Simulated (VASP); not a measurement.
Set up this calculation in VASP 6.6.1, as the native input.

| Item | Value |
| --- | --- |
| Task | single point |
| Functional | PBE |
| Dispersion | D3(BJ) |
| Potentials or basis | VASP PAW PBE potentials, release 64 (Al, Bi_d, H) |
| Cutoff | 520 eV |
| k mesh | 6 × 6 × 1 |
| Occupations | gaussian, width 0.05 eV |
| Spin | no spin polarisation |
| Dipole correction | yes |
| Further INCAR settings | ALGO = Fast; EDIFF = 1e-07; NBANDS = 18 |

The structure of AlBiH2 lies in POSCAR:

```
AlBiH2
1.0
    4.5707521022      0.0000000000      0.0000000000
   -2.2853760511      3.9583874349      0.0000000000
    0.0000000000      0.0000000000     25.8921327626
Al Bi H
1 1 2
Direct
    0.3333333333      0.6666666667      0.2742645723
    0.6666666667      0.3333333333      0.2428310938
    0.3333333333      0.6666666667      0.3358574769
    0.6666666667      0.3333333333      0.1737979656
```

The cell was built by a generator and needn't be a form met in nature.

The cell isn't the ideal one: the lower layer alone in the bilayer's cell.

These files were run (other wordings do the same):

INCAR

```
ALGO = Fast
DIPOL = 0.5 0.5 0.257
EDIFF = 1E-7
ENCUT = 520
GGA = PE
IDIPOL = 3
ISIF = 2
ISMEAR = 0
IVDW = 12
LASPH = T
LCHARG = F
LDIPOL = T
LREAL = F
LWAVE = F
NBANDS = 18
NELM = 60
PREC = Accurate
SIGMA = 0.05
```

KPOINTS

```
k-points
0
Gamma
  6 6 1
```

Potentials or basis: VASP PAW PBE potentials, release 64 (Al, Bi_d, H).

Run with:

```sh
$ cat potpaw_PBE.64/Al/POTCAR potpaw_PBE.64/Bi_d/POTCAR potpaw_PBE.64/H/POTCAR > POTCAR
$ mpirun -np 1 vasp_std > vasp.out
```

Results of the run:

```json
{"Largest force": "0.010 eV/Å", "Band gap on the k mesh": "1.12 eV, direct", "Dispersion energy per atom": "-0.086 eV"}
```

Caveat: spin-orbit coupling is left out, which as a rule narrows the gap of such compounds by several tenths of an eV.

It took 2.4 min on 1 thread of Intel(R) Xeon(R) Platinum 8488C (Sapphire Rapids), on a shared host, peak memory 0.6 GiB.
